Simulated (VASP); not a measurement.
Wanted: the native input for a VASP 6.6.1 run.

- Task: single point
- Functional: PBE
- Potentials or basis: VASP PAW PBE potentials, release 64 (Tl_d, Ni, F)
- Cutoff: 520 eV
- k mesh: 9 × 9 × 6
- Occupations: fermi-dirac, width 0.1 eV
- Spin: no spin polarisation
- Dipole correction: no
- Further INCAR settings: ALGO = Fast; EDIFF = 1e-06; NBANDS = 34

The structure of TlNiF4 lies in POSCAR:

```
TlNiF4
1.0
    3.5903086600      0.0000000000      0.0000000000
    0.0000000000      3.5903086600      0.0000000000
    0.0000000000      0.0000000000      6.3101947800
Tl Ni F
1 1 4
Direct
    0.5000000000      0.5000000000      0.5000000000
    0.0000000000      0.0000000000      0.0000000000
    0.5000000000      0.0000000000      0.0000000000
    0.0000000000      0.5000000000      0.0000000000
    0.0000000000      0.0000000000      0.2737000000
    0.0000000000      0.0000000000      0.7263000000
```

The cell was built by a generator and needn't be a form met in nature.

These files were run (other wordings do the same):

INCAR

```
SYSTEM = TlNiF4
ALGO = Fast ; EDIFF = 1E-6
ENCUT = 520 ; GGA = PE
ISIF = 2 ; ISMEAR = -1
LASPH = .True. ; LCHARG = .False.
LREAL = .False. ; LWAVE = .False.
NBANDS = 34 ; NELM = 100
PREC = Accurate ; SIGMA = 0.1
```

KPOINTS

```
k-points
0
Gamma
  9 9 6
  0 0 0
```

Potentials or basis: VASP PAW PBE potentials, release 64 (Tl_d, Ni, F).

Run with:

```console
$ cat potpaw_PBE.64/Tl_d/POTCAR potpaw_PBE.64/Ni/POTCAR potpaw_PBE.64/F/POTCAR > POTCAR
$ mpirun -np 1 vasp_std > vasp.out
```

It gave:

| Property | Result |
| --- | --- |
| Pressure | 16.6 GPa |
| Largest force | 2.491 eV/Å |
| Band gap on the k mesh | none (metal or under the smearing width) |

Caveat: so large a pressure means that the cell lies far from this level's equilibrium, or that cutoff or potentials fall short; an odd number of electrons without spin polarisation forces a metal; a magnetic or distorted state may lie lower; the run has no spin polarisation; semilocal functionals often make such compounds metallic where correlation or magnetic order opens a gap, which also shifts bond lengths.

Wall time 2.2 min on 1 thread of AMD EPYC 7R13 Processor (Zen 3), with other jobs on the host, peak memory 0.26 GiB.
